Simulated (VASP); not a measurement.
# NbW2 (NbW2 in the C11b ordering) (I4/mmm) in VASP: vibrations by perturbation theory with PBE

Aim: the vibrations by perturbation theory of NbW2 (NbW2 in the C11b ordering) with PBE.

Program: VASP 6.6.1. These are calculated values, not measurements. Logs are shortened: lines on timing, memory, paths and dates and some standing lists are left out, and cuts for length are marked.

### 1 The cell of the first run

It takes space group I4/mmm (No. 139, tetragonal). Conventional cell: a = 3.215 Å, b = 3.215 Å, c = 9.689 Å, α = 90.00°, β = 90.00°, γ = 90.00°. Nb (site symmetry 4/mmm) has 10 W at 2.81 to 3.20 Å and 4 Nb at 3.21 Å within 3.7 Å. W (site symmetry 4mm) has 9 W at 2.75 to 3.30 Å and 5 Nb at 2.81 to 3.20 Å within 3.6 Å.

### 2 Vibrations by perturbation theory, PBE

File INCAR:

```
PREC = Accurate
ENCUT = 520
EDIFF = 1E-8
ISMEAR = 1
SIGMA = 0.2
LREAL = False
LASPH = True
NELM = 60
ALGO = Normal
ISIF = 2
LWAVE = False
LCHARG = False
GGA = PE
NBANDS = 28
IBRION = 8
NSW = 1
```

File KPOINTS:

```
Automatic mesh
0
Gamma
  6 6 6
```

File POSCAR:

```
NbW2
1.0
    3.2149249003      0.0000000000     -0.0000016702
    0.0000000000      3.2149249003     -0.0000016702
    1.6074649671      1.6074649671      4.8447151582
Nb W
1 2
Direct
    0.0000000000      0.0000000000      0.0000000000
    0.6700320964      0.6700320964      0.6599358072
    0.3299679036      0.3299679036      0.3400641928
```

Potentials or basis: VASP PAW PBE potentials, release 64 (Nb_sv, W_sv).

The run is started by

```
cat potpaw_PBE.64/Nb_sv/POTCAR potpaw_PBE.64/W_sv/POTCAR > POTCAR
mpirun -np 1 vasp_std > vasp.out
```

OUTCAR:

```text
PREC = Accurate
   ENCUT = 520
   EDIFF = 1E-8
   ISMEAR = 1
   LREAL = False
   LASPH = True
   NELM = 60
   ISIF = 2
   GGA = PE
   IBRION = 8
   NSW = 1

 ion  position               nearest neighbor table
   1  0.000  0.000  0.000-   2 2.81   3 2.81   2 2.81   3 2.81   3 2.81   2 2.81   3 2.81   2 2.81
                             3 3.20   2 3.20
   2  0.670  0.670  0.660-   3 2.75   3 2.75   3 2.75   3 2.75   1 2.81   1 2.81   1 2.81   1 2.81
                             1 3.20   3 3.30
   3  0.330  0.330  0.340-   2 2.75   2 2.75   2 2.75   2 2.75   1 2.81   1 2.81   1 2.81   1 2.81
                             1 3.20   2 3.30

  LATTYP: Found a body centered tetragonal cell.
 ALAT       =     3.2149249003
 C/A-ratio  =     3.0138911350

  Lattice vectors:

 A1 = (   1.6074599332,  -1.6074649671,  -4.8447168284)
 A2 = (  -1.6074649671,   1.6074599332,  -4.8447168284)
 A3 = (   1.6074649671,   1.6074649671,   4.8447151582)

Analysis of symmetry for initial positions (statically):
=====================================================================
 Subroutine PRICEL returns:
 Original cell was already a primitive cell.

 Routine SETGRP: Setting up the symmetry group for a
 body centered tetragonal supercell.

 Subroutine GETGRP returns: Found 16 space group operations
 (whereof 16 operations were pure point group operations)
 out of a pool of 16 trial point group operations.

The static configuration has the point symmetry D_4h.

Analysis of symmetry for dynamics (positions and initial velocities):
=====================================================================
 Subroutine PRICEL returns:
 Original cell was already a primitive cell.

 Routine SETGRP: Setting up the symmetry group for a
 body centered tetragonal supercell.

 Subroutine GETGRP returns: Found 16 space group operations
 (whereof 16 operations were pure point group operations)
 out of a pool of 16 trial point group operations.

The dynamic configuration has the point symmetry D_4h.

 Subroutine INISYM returns: Found 16 space group operations
 (whereof 16 operations are pure point group operations),
 and found     1 'primitive' translations

----------------------------------------------------------------------------------------

                                     Primitive cell

  volume of cell :      50.0737

  direct lattice vectors                    reciprocal lattice vectors
     3.214924900  0.000000000 -0.000001670     0.311049203 -0.000000054 -0.103205368
     0.000000000  3.214924900 -0.000001670    -0.000000054  0.311049203 -0.103205368
     1.607464967  1.607464967  4.844715158     0.000000107  0.000000107  0.206410413

  length of vectors
     3.214924900  3.214924900  5.351556055     0.327723900  0.327723900  0.206410413

  position of ions in fractional coordinates (direct lattice)
     0.000000000  0.000000000  0.000000000
     0.670032096  0.670032096  0.659935807
     0.329967904  0.329967904  0.340064193

  ion indices of the primitive-cell ions
   primitive index   ion index
                 1           1
                 2           2
                 3           3

----------------------------------------------------------------------------------------

 KPOINTS: Automatic mesh

Automatic generation of k-mesh.
[... 93 lines left out ...]
   AEXX    =    0.0000 exact exchange contribution
   IVDW    =     0    specifies the selected vdW correction
   LEPSILON=     F    determine dielectric tensor
   LRPA    =     F    only Hartree local field effects (RPA)
 non-spin polarized calculation
 Methfessel and Paxton  Order N= 1 SIGMA  =   0.20
  energy-cutoff  :      520.00
  volume of cell :       50.07
 maximum number of plane-waves:      1378
   NGX = 11   NGY = 11   NGZ = 19

--------------------------------------- Ionic step        1  -------------------------------------------

 number of electron      40.9999999 magnetization

 Free energy of the ion-electron system (eV)
  ---------------------------------------------------
  ext. energy  EPLUGINS =         0.00000000
  ---------------------------------------------------
  free energy    TOTEN  =       -36.30861669 eV

  energy without entropy =      -36.30643040  energy(sigma->0) =      -36.30788793

 E-fermi :  10.9176     XC(G=0): -13.1994

 val. band max:       10.8707642446   @ k =  -0.3333  -0.0000   0.1667
 cond. band min:      10.9454587967   @ k =  -0.0000  -0.0000   0.5000
 fundamental gap:      0.0746945522
 Fermi energy:        10.9176285448

 k-point     1 :       0.0000    0.0000    0.0000
  band No.  band energies     occupation
      1     -62.6540      2.00000
      2     -62.5402      2.00000
      3     -43.4031      2.00000
      4     -27.0563      2.00000
      5     -26.9549      2.00000
      6     -26.9549      2.00000
[... 733 lines left out ...]
     27      15.5351      0.00000
     28      15.7029      0.00000

 [... further k-points ...]
[... 5 lines left out ...]
  --------------------------------------------------------------------------------------
  -------------------------------------------------------------------------------------
  Total        0.2033263      0.2033263      0.0598827      0.0000000     -0.0000001     -0.0000001
  in kB        6.5056997      6.5056997      1.9160273      0.0000000     -0.0000024     -0.0000024
  external PRESSURE =       4.9758089 kB  Pullay stress =       0.0000000 kB

 VOLUME and BASIS-vectors are now :
 -----------------------------------------------------------------------------
  energy-cutoff  :      520.00
  volume of cell :       50.07
      direct lattice vectors                 reciprocal lattice vectors
     3.214924900  0.000000000 -0.000001670     0.311049203 -0.000000054 -0.103205368
     0.000000000  3.214924900 -0.000001670    -0.000000054  0.311049203 -0.103205368
     1.607464967  1.607464967  4.844715158     0.000000107  0.000000107  0.206410413

 POSITION                                       TOTAL-FORCE (eV/Angst)
 -----------------------------------------------------------------------------------
      0.00000      0.00000      0.00000         0.000000      0.000000     -0.000000
      3.21493      3.21493      3.19720         0.000000      0.000000      0.067390
      1.60746      1.60746      1.64751        -0.000000     -0.000000     -0.067390
 -----------------------------------------------------------------------------------
    total drift:                               -0.000000     -0.000000     -0.000000

  FREE ENERGIE OF THE ION-ELECTRON SYSTEM (eV)
  ---------------------------------------------------
  free  energy   TOTEN  =       -36.3086166948 eV

  energy  without entropy=      -36.3064303961  energy(sigma->0) =      -36.30788793

[... ionic steps 2 to 3 ...]

--------------------------------------- Ionic step        4  -------------------------------------------

------------------------ aborting loop because EDIFF is reached ----------------------------------------
[... 11 lines left out ...]
[... ionic steps 8 to 8 ...]

--------------------------------------- Ionic step        9  -------------------------------------------

 Free energy of the ion-electron system (eV)
  ---------------------------------------------------
  ---------------------------------------------------
  free energy    TOTEN  =        -0.36463181 eV

  energy without entropy =       -0.36464471

------------------------ aborting loop because EDIFF is reached ----------------------------------------

 INTERNAL STRAIN TENSOR  FOR ION    2  DIRECTION 3   (eV/Angst):
 -----------------------------------------------------------------------------
    -2.21970 -0.00000 -0.00000
    -0.00000 -2.21970 -0.00000
    -0.00000 -0.00000 -6.13706

 INTERNAL STRAIN TENSOR FOR ION    3 for displacements in x,y,z  (eV/Angst):
          X           Y           Z          XY          YZ          ZX
  --------------------------------------------------------------------------------
  x     0.00000     0.00000     0.00000     0.00000     0.00000     0.52024
  y     0.00000     0.00000     0.00000     0.00000     0.13409     0.00000
  z     2.21970     2.21970     6.13706     0.00000     0.00000     0.00000

 SECOND DERIVATIVES (NOT SYMMETRIZED)
 ------------------------------------
               1X          1Y          1Z          2X          2Y          2Z          3X          3Y          3Z
  1X    -9.630184   -0.000000   -0.000004    4.815092    0.000000    0.000002    4.815092    0.000000    0.000002
  1Y    -0.000000   -9.630184   -0.000004    0.000000    4.815092    0.000002    0.000000    4.815092    0.000002
  1Z    -0.000004   -0.000004  -17.279272    0.000002    0.000002    8.639636    0.000002    0.000002    8.639636
  2X     5.069015    0.000000    0.000002  -10.016103   -0.000000   -0.000004    4.947088    0.000000    0.000002
  2Y     0.000000    5.069015    0.000002   -0.000000  -10.016103   -0.000004    0.000000    4.947088    0.000002
  2Z     0.000002    0.000002    8.624993   -0.000004   -0.000004  -17.721880    0.000002    0.000002    9.096887
  3X     5.069015    0.000000    0.000002    4.947088    0.000000    0.000002  -10.016103   -0.000000   -0.000004
  3Y     0.000000    5.069015    0.000002    0.000000    4.947088    0.000002   -0.000000  -10.016103   -0.000004
  3Z     0.000002    0.000002    8.624993    0.000002    0.000002    9.096887   -0.000004   -0.000004  -17.721880

 Eigenvectors and eigenvalues of the dynamical matrix
 ----------------------------------------------------

   1 f  =    7.544455 THz    47.403208 2PiTHz  251.655924 cm-1    31.201344 meV
             X         Y         Z           dx          dy          dz
      0.000000  0.000000  0.000000    -0.000000   -0.000000   -0.893623
      3.214927  3.214927  3.197199     0.000000    0.000000    0.317362
      1.607463  1.607463  1.647513     0.000000    0.000000    0.317362
[... 43 lines left out ...]
   9 f/i=    0.059285 THz     0.372501 2PiTHz    1.977549 cm-1     0.245185 meV
             X         Y         Z           dx          dy          dz
      0.000000  0.000000  0.000000     0.151505   -0.432692    0.000000
      3.214927  3.214927  3.197199     0.207675   -0.593113    0.000000
      1.607463  1.607463  1.647513     0.207675   -0.593113    0.000000

--------------------------------------------------------------------------------------------------------

 ELASTIC MODULI CONTR FROM IONIC RELAXATION (kBar)
 Direction    XX          YY          ZZ          XY          YZ          ZX
 --------------------------------------------------------------------------------
 XX         -11.7566    -11.7566    -32.5048     -0.0000     -0.0000     -0.0000
 YY         -11.7566    -11.7566    -32.5048     -0.0000     -0.0000     -0.0000
 ZZ         -32.5048    -32.5048    -89.8696     -0.0000     -0.0000     -0.0000
 XY          -0.0000     -0.0000     -0.0000     -0.0000     -0.0000     -0.0000
 YZ          -0.0000     -0.0000     -0.0000     -0.0000     -0.0769     -0.0000
 ZX          -0.0000     -0.0000     -0.0000     -0.0000     -0.0000     -1.1575
 --------------------------------------------------------------------------------
```

It took 6.7 min on 1 thread of Intel Xeon 6975P-C (Granite Rapids), shared host; peak memory 0.31 GiB.

Results:

| Property | Result |
| --- | --- |
| Highest phonon frequency at Γ, LO-TO splitting left out | 252 cm⁻¹ |

Phonon frequencies in cm⁻¹ (negative: imaginary):
| q point | frequencies |
| --- | --- |
| (0.000, 0.000, 0.000) | -2 -2 0 149 149 189 189 199 252 |

Caveat: spin-orbit coupling is left out, which moves the levels of the heavy elements.
